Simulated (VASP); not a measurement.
OSZICAR of a VASP run on Ga (one of the four atoms displaced from the space group 64 structure):

**OSZICAR**
```
       N       E                     dE             d eps       ncg     rms          rms(c)
DAV:   1     0.325759209853E+03    0.32576E+03   -0.22916E+04  9273   0.270E+03
DAV:   2     0.250379121966E+02   -0.30072E+03   -0.29608E+03  9618   0.508E+02
DAV:   3    -0.107046120928E+02   -0.35743E+02   -0.35337E+02 10506   0.141E+02
DAV:   4    -0.116662992442E+02   -0.96169E+00   -0.95852E+00 10212   0.276E+01
DAV:   5    -0.116875739259E+02   -0.21275E-01   -0.21266E-01 10996   0.406E+00    0.238E+00
DAV:   6    -0.116147519203E+02    0.72822E-01   -0.19822E-01 10891   0.616E+00    0.132E+00
DAV:   7    -0.116015713119E+02    0.13181E-01   -0.60685E-02 12200   0.272E+00    0.302E-01
DAV:   8    -0.116007687676E+02    0.80254E-03   -0.14299E-02 10254   0.151E+00    0.498E-02
DAV:   9    -0.116009292001E+02   -0.16043E-03   -0.12420E-03 10457   0.117E+00    0.275E-02
DAV:  10    -0.116009560633E+02   -0.26863E-04   -0.23877E-04 11084   0.499E-01    0.131E-02
DAV:  11    -0.116009691744E+02   -0.13111E-04   -0.10068E-04 17203   0.190E-01    0.426E-03
DAV:  12    -0.116009712201E+02   -0.20457E-05   -0.23722E-05 10875   0.492E-02    0.159E-03
DAV:  13    -0.116009713953E+02   -0.17521E-06   -0.27823E-06  6868   0.292E-02
   1 F= -.11600971E+02 E0= -.11600544E+02  d E =-.128253E-02
```

Q: Which electronic solver shows in the log?

A: It is blocked Davidson (ALGO = Normal, or the opening steps of other solvers). The INCAR had ALGO = Normal.

Q: Can the final energy be trusted as converged?

A: The run converged. It stopped with EDIFF = 1E-6, NELM = 100 (PBE GGA, plane waves, VASP's PBE PAW potentials (set 64)).

The compound is Ga in the alpha structure. The cell was not relaxed at this level, and one of the four atoms is displaced from its ideal site.
